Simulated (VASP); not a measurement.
Method: r2SCAN meta-GGA, VASP's PBE PAW potentials (set 64) (plane waves; VASP).

Input for VASP

### POSCAR
```
PtS2
1.0
  3.4046642732   0.0000000000   0.0000000000
 -1.7023321366   2.9485252548   0.0000000000
  0.0000000000   0.0000000000  16.1008454076
Pt S
1 2
Cart
  1.7023338389   0.9828407688   8.0504227038
 -0.0000017023   1.9656844860   6.6415971769
 -0.0000017023   1.9656844860   9.4592482307
```

**KPOINTS**
```
Automatic
0
Gamma
  9 9 1
0 0 0
```

INCAR:
```
ALGO = Normal
EDIFF = 1E-6
EDIFFG = -0.02
ENCUT = 400
IBRION = 2
ISIF = 4
ISMEAR = 1
LASPH = .TRUE.
LCHARG = .FALSE.
LMAXMIX = 6
LMIXTAU = .TRUE.
LREAL = .FALSE.
LWAVE = .FALSE.
METAGGA = R2SCAN
NELM = 100
NSW = 60
PREC = Accurate
SIGMA = 0.1
SYSTEM = PtS2
```

POTCAR, in this order: Pt S (PBE.64 set). Program: vasp_std.

The cell is a hypothetical single layer of PtS2 in the 2H-MoS2 structure (trigonal-prismatic Pt), not the octahedral 1T form of real PtS2, which is a semiconductor as a single layer. It holds a wide vacuum, so values per volume refer to the whole cell. Unless said otherwise, spin-orbit coupling is left out, though it shifts the bands of the heavy elements here.

What does the run give for the energy per atom (σ→0), band gap (on the k-mesh)?

| Item | Value |
|---|---|
| energy per atom (σ→0) | -22.280 eV/atom |
| band gap (on the k-mesh) | none (metal, semimetal or under 0.01 eV) |

**OSZICAR**
```
...
DAV:   8    -0.668407615231E+02   -0.30854E-05   -0.36692E-05   395   0.636E-02    0.457E-03
DAV:   9    -0.668408142069E+02   -0.52684E-04   -0.56369E-05   381   0.691E-02    0.395E-03
DAV:  10    -0.668408460830E+02   -0.31876E-04   -0.22068E-05   430   0.431E-02    0.232E-03
DAV:  11    -0.668408437072E+02    0.23757E-05   -0.59541E-06   374   0.237E-02    0.189E-03
DAV:  12    -0.668408508021E+02   -0.70949E-05   -0.54126E-06   401   0.239E-02    0.969E-04
DAV:  13    -0.668408540121E+02   -0.32099E-05   -0.22350E-06   341   0.174E-02    0.654E-04
DAV:  14    -0.668408532397E+02    0.77239E-06   -0.13231E-06   292   0.144E-02
   4 F= -.66840853E+02 E0= -.66839685E+02  d E =-.111655E-02
```

The cell is a sheet with vacuum, built from a generated structure.
